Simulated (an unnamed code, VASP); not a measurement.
**HfSeS in two plane-wave programs**

One calculation is typed for both programs; each brings its own data sets. How far apart do they land? The cell is taken from a series of runs on this material, whose earlier steps may have relaxed, scaled, displaced or heated it; both programs get it as it stands.

Calculated with the unnamed code; plane waves, with VASP 6.6.1 beside it; LDA.

## (1) The starting structure

The cell holds 3 atoms: 1 Hf, 1 S and 1 Se. Cell: a = 3.619 Å, b = 3.756 Å, c = 30.000 Å, α = 90.0°, β = 90.0°, γ = 118.8°. Vacuum lies along c.

## (2) the unnamed code: zone-centre phonons, LDA, pair 1

The unnamed code runs on its PAW soft_1 files.

Second derivatives magnify differences that forces hide, and they need a tight electronic threshold.

Input file input.yaml:

```yaml
crystal:
  lattice:
    - [3.6190735974, 0.0, 0.0]
    - [-1.8095367987, 3.290920157, 0.0]
    - [0.0, 0.0, 30.0]
  atoms:
    - { symbol: Hf, position: [0.0007201054, 0.0014402107, 0.3348715241] }
    - { symbol: S, position: [0.3296916834, 0.6593833667, 0.3794132864] }
    - { symbol: Se, position: [0.6695882113, 0.3391764225, 0.2823818562] }
  periodic: [true, true, false]
kpoints:
  mp_grid: { grid: [12, 12, 1] }
hamiltonian:
  xc: lda
  pseudopotentials: { kind: paw, paw: { folder: soft_1 }, xc_functional: pbe }
scf:
  occupations: { method: fixed }
output:
  eigenvalues: true
phonons:
  method: dfpt
```

Command:

```
dft run input.yaml --threads 8 --pin off --max-ram 16384MiB --backend cpu --events-out ev --progress --plain --runs-dir out
```

Numbers of over 12 decimals in the logs are rounded to 6 here.

Output:

```text
zone centre: on kpoints.mp_grid the ground state, and the responses unless they are solved on pairs of k-points, stand on 43 of the mesh's 144 k-points, reduced under 2 symmetry operations, with k and −k counted as one. Each operation leaves every solved displacement unchanged or reverses it
Engine: dft, aarch64-unknown-linux-gnu
Pseudopotentials: kind: paw
Pseudopotential: Hf, paw, valence charge 26, recommended cutoff 420 eV (normal), soft_1/Hf.paw
Pseudopotential: S, paw, valence charge 6, recommended cutoff 420 eV (normal), soft_1/S.paw
Pseudopotential: Se, paw, valence charge 16, recommended cutoff 420 eV (normal), soft_1/Se.paw
Functional definition: SPW92
  exchange = slater_x
  correlation = pw_c
Crystal: 3 atoms, lattice volume = 357.302 Å³
Basis set: ecut = 420 eV, 6969 PW (Γ), exchange–correlation on 54×54×432 points (8 copies of the dense FFT grid, shifted against one another)
Bands: 29, of which v1, the nominal top of the filled ones, is band 24 counted from 1 (23 counted from 0)
Symmetry: 2 space group operations
k-points: 43 of 144 (time reversal used)
Non-local potential: Hf, projectors of the file, l = 0: 3, l = 1: 2, l = 2: 2, l = 3: 3
Non-local potential: S, projectors of the file, l = 0: 2, l = 1: 2, l = 2: 1
Non-local potential: Se, projectors of the file, l = 0: 2, l = 1: 2, l = 2: 3, l = 3: 1
PAW form: soft (Blöchl's): semilocal exchange-correlation on the pseudo side does not see the compensation charge
PAW frozen core: Hf, regenerated for the run's functional, and the local potential with it (the file was generated under x = pbe(κ = 0.804, μ = 0.219515), c = pbe(β = 0.066725))
PAW frozen core: S, regenerated for the run's functional, and the local potential with it (the file was generated under x = pbe(κ = 0.804, μ = 0.219515), c = pbe(β = 0.066725))
PAW frozen core: Se, regenerated for the run's functional, and the local potential with it (the file was generated under x = pbe(κ = 0.804, μ = 0.219515), c = pbe(β = 0.066725))
PAW one-centre angular grid: Hf, 590 points (default); XC on 64 Gauss nodes
PAW one-centre angular grid: S, 110 points (default); XC on 64 Gauss nodes
PAW one-centre angular grid: Se, 590 points (default); XC on 64 Gauss nodes
Initial density: superposition of atomic densities (neutral atoms: chi_scale 0, normalization atom)
Initial wavefunctions: pseudopotential atomic-orbital guess
Functional: x = slater, c = lda
SCF iter   1: F=—  HF=-21735.213937 eV  |F-HF|=—  |Δ(HF+E_count)|=         —  Δρ=2.06e-2  dr2=2.38e0  ethr=3.10e-3  ⟨swp⟩=6.8  Hψ=5797  notcnv=0  defer=120
preconditioner: auto → Resta (q_TF=auto, 1.953 Å⁻¹)  ε∞=1.8  [insulator: Δε(μ)=1.477 eV  Ē_g=11.859 eV  n_scr=24 (ndim 8)  ℏωp=10.8 eV  f_vac=0.778  ε∞_Penn≈1.8  vacuum switching on, ρ_ref=1.0e-2 e/Å³]
SCF iter   2: F=—  HF=-21734.521291 eV  |F-HF|=—  |Δ(HF+E_count)|=   6.93e-1  Δρ=7.94e-3  dr2=3.48e-1  ethr=3.10e-3  ⟨swp⟩=5.0  Hψ=3069  notcnv=0  defer=117
SCF iter   3: F=—  HF=-21734.463004 eV  |F-HF|=—  |Δ(HF+E_count)|=   5.83e-2  Δρ=4.51e-3  dr2=1.57e-1  ethr=7.24e-4  ⟨swp⟩=4.3  Hψ=2626  notcnv=0  defer=129
SCF iter   4: F=—  HF=-21734.444292 eV  |F-HF|=—  |Δ(HF+E_count)|=   1.87e-2  Δρ=2.21e-3  dr2=6.86e-2  ethr=3.28e-4  ⟨swp⟩=4.0  Hψ=2160  notcnv=0  defer=128
SCF iter   5: F=—  HF=-21734.438736 eV  |F-HF|=—  |Δ(HF+E_count)|=   5.56e-3  Δρ=1.27e-3  dr2=6.63e-3  ethr=1.43e-4  ⟨swp⟩=4.1  Hψ=2114  notcnv=0  defer=129
SCF iter   6: F=—  HF=-21734.437966 eV  |F-HF|=—  |Δ(HF+E_count)|=   7.70e-4  Δρ=4.16e-4  dr2=5.42e-4  ethr=1.38e-5  ⟨swp⟩=3.3  Hψ=2188  notcnv=0  defer=129
SCF iter   7: F=—  HF=-21734.437983 eV  |F-HF|=—  |Δ(HF+E_count)|=   1.64e-5  Δρ=9.26e-5  dr2=1.75e-5  ethr=1.13e-6  ⟨swp⟩=2.8  Hψ=2422  notcnv=0  defer=129
SCF iter   8: F=—  HF=-21734.437992 eV  |F-HF|=—  |Δ(HF+E_count)|=   9.50e-6  Δρ=2.91e-5  dr2=1.94e-6  ethr=3.64e-8  ⟨swp⟩=3.0  Hψ=2528  notcnv=0  defer=128
SCF iter   9: F=—  HF=-21734.438073 eV  |F-HF|=—  |Δ(HF+E_count)|=   8.06e-5  Δρ=5.84e-6  dr2=1.69e-7  ethr=4.04e-9  ⟨swp⟩=3.6  Hψ=2882  notcnv=0  defer=125
SCF iter  10: F=—  HF=-21734.438073 eV  |F-HF|=—  |Δ(HF+E_count)|=   2.78e-8  Δρ=2.83e-6  dr2=2.26e-8  ethr=3.53e-10  ⟨swp⟩=2.9  Hψ=2592  notcnv=0  defer=123
SCF iter  11: F=—  HF=-21734.438073 eV  |F-HF|=—  |Δ(HF+E_count)|=   9.44e-9  Δρ=6.71e-7  dr2=2.60e-9  ethr=4.70e-11  ⟨swp⟩=3.0  Hψ=2797  notcnv=0  defer=122
SCF iter  12: F=—  HF=-21734.438073 eV  |F-HF|=—  |Δ(HF+E_count)|=   3.55e-9  Δρ=2.65e-7  dr2=4.22e-10  ethr=5.42e-12  ⟨swp⟩=2.9  Hψ=2647  notcnv=0  defer=119
SCF iter  13: F=—  HF=-21734.438073 eV  |F-HF|=—  |Δ(HF+E_count)|=   1.49e-9  Δρ=9.74e-8  dr2=1.98e-10  ethr=1.00e-12  ⟨swp⟩=27.5  Hψ=12637  notcnv=0
SCF iter  14: F=-21734.438073 eV  HF=-21734.438073 eV  |F-HF|=1.46e-11  |Δ(HF+E_count)|=  1.89e-10  Δρ=3.12e-8  dr2=8.67e-12  ethr=1.00e-12  ⟨swp⟩=9.0  Hψ=7212  notcnv=0
SCF 1 converged in 14 iterations: F = -21734.438073 eV  dr2 = 8.67e-12
  greatest PAW one-centre occupation: 1.000 electrons in one spin orbital (limit 2), on the Se atom at site 2 (counted from 0), in its partial waves of l = 2
DFPT response loops at Γ: preconditioner auto → none (the input reference at scf.mixing.eps_inf says where Resta's filter doesn't serve); β = 0.50; Broyden in place of MSR1
SCF converged after 14 iterations
Free energy (F): -21734.438073 eV
Harris-Foulkes:  -21734.438073 eV  (|F-HF|=1.46e-11)
Internal energy: -21734.438073 eV  (E = F + TS)
E sigma→0 (E₀):  -21734.438073 eV
Fermi energy:    -5.866230 eV
--- Per-component energies (eV) ---
  E_band       = -1318.661161
  E_kinetic    = 623.544457
  E_local      = -119637.879842  (includes V_loc(G=0)·N_el)
  E_nonlocal   = -240.578361
  E_hartree    = 59317.575490
  E_xc         = -436.666588
  E_vxc        = -427.602117  (∫ρ·V_xc dr)
  E_paw        = -10077.298974  (= ΣΔE_a)
  E_vpaw       = -271.295661  (= ΣTr[D̂ρ^β])
  E_aug_tail   = -0.000270  (compensation charges beyond the density's cutoff)
  E_ewald      = 48712.038370
  E_core_change = 4.827646  (= ΣΔE_core)
  E_smearing   = -0.000000  (= −TS)
  E_closure    = -0.000000  (closes the sum)
  Σ components = -21734.438073   (vs F -21734.438073, Δ=0.00e0)
--- Band table (eV; the first three rows and the last of 43) ---
  k-point 0: bands = [... 20 lower, -8.8938, -7.1257, -6.1708, -5.8662, -4.7342, -4.3338, -3.7543, -1.4100, ... 1 higher]
  k-point 1: bands = [... 20 lower, -8.8540, -7.0121, -6.7431, -6.0829, -4.6168, -4.0726, -3.5395, -1.3435, ... 1 higher]
  k-point 2: bands = [... 20 lower, -8.7535, -7.8257, -6.7411, -6.4645, -4.7136, -3.5815, -3.1334, -1.7631, ... 1 higher]
  k-point 42: bands = [... 20 lower, -9.1194, -8.3578, -8.3013, -7.4552, -4.0380, -3.4505, -2.3385, -1.3938, ... 1 higher]
--- Phonons (Γ-DFPT): 9 representative perturbations + reference, on 43 of 144 k-points (Σ response iterations 41) ---
  k mesh reduced under 2 symmetry operations, with k and −k counted as one. Each operation leaves every solved displacement unchanged or reverses it
  ASR residual: 3.558e-5 → 0.000e0 eV/Å²; symmetrization residual: 3.685e-6 eV/Å²
  ASR residual per site (eV/Å²): 6.43e-6 3.56e-5 2.68e-5
  Γ frequencies (cm⁻¹): 0.00 0.00 0.00 101.83 108.58 213.52 223.30 228.48 296.76
  non-analytic LO–TO correction: not included (Born effective charges unavailable; polar crystals: no LO–TO splitting at Γ)
```

Run time: 85 s. Hardware: 8 threads of Arm Neoverse V1, shared host; peak memory 1.9 GiB.

(Continued in part 2 of 3.)

[Lines on the potential files, build, host, timing and source positions are cut from VASP's logs without a mark.]

[Logs are printed without paths, hosts, clocks, repeated set-up lines and the standing remarks that a program may print on its own settings, such as how far it seeks lower states.]

[Hosts, paths, dates, database ids (printed as entryN), source tags and the programs' standing remarks are cut or masked in the printed files.]

[VASP runs that did not converge can be left out without a line of their own.]
